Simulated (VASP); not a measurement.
Given:

```yaml
crystal:
  lattice:
    - [0.00000, 3.15252, 3.15252]
    - [3.15252, 0.00000, 3.15252]
    - [3.15252, 3.15252, 0.00000]
  atoms:
    - { symbol: Te, position: [0.50000, 0.50000, 0.50000] }
    - { symbol: Sn, position: [0.00000, 0.00000, 0.00000] }
```

These are PBE GGA with D3 dispersion (Becke-Johnson damping), VASP's PBE PAW potentials (set 64) (plane waves; VASP) values and carry that method's errors. Numerical set-up: 530 eV cut-off, 7×7×7 Γ-centred mesh, Gaussian smearing of 0.050 eV, potentials Te Sn_d.

Q: Give the elastic stiffness tensor with the ions relaxed (GPa, in the frame of the cell).

A: 
|  | xx | yy | zz | yz | xz | xy |
|---|---|---|---|---|---|---|
| xx | 140 | -1.8 | -1.8 | 0.0 | 0.0 | 0.0 |
| yy | -1.8 | 140 | -1.8 | 0.0 | 0.0 | 0.0 |
| zz | -1.8 | -1.8 | 140 | 0.0 | 0.0 | 0.0 |
| yz | 0.0 | 0.0 | 0.0 | 16.6 | 0.0 | 0.0 |
| xz | 0.0 | 0.0 | 0.0 | 0.0 | 16.6 | 0.0 |
| xy | 0.0 | 0.0 | 0.0 | 0.0 | 0.0 | 16.6 |

Q: Predict the Hill bulk modulus, Hill shear modulus, Young's modulus, Poisson's ratio.

A: 
The Hill bulk modulus is 454 kbar and the Hill shear modulus is 31.0 GPa. The Young's modulus is 75.8 GPa and the Poisson's ratio comes out as 0.221.

The structure comes from a measured SnTe entry (Fm-3m) of the Crystallography Open Database, whose conditions weren't checked. It was relaxed first.
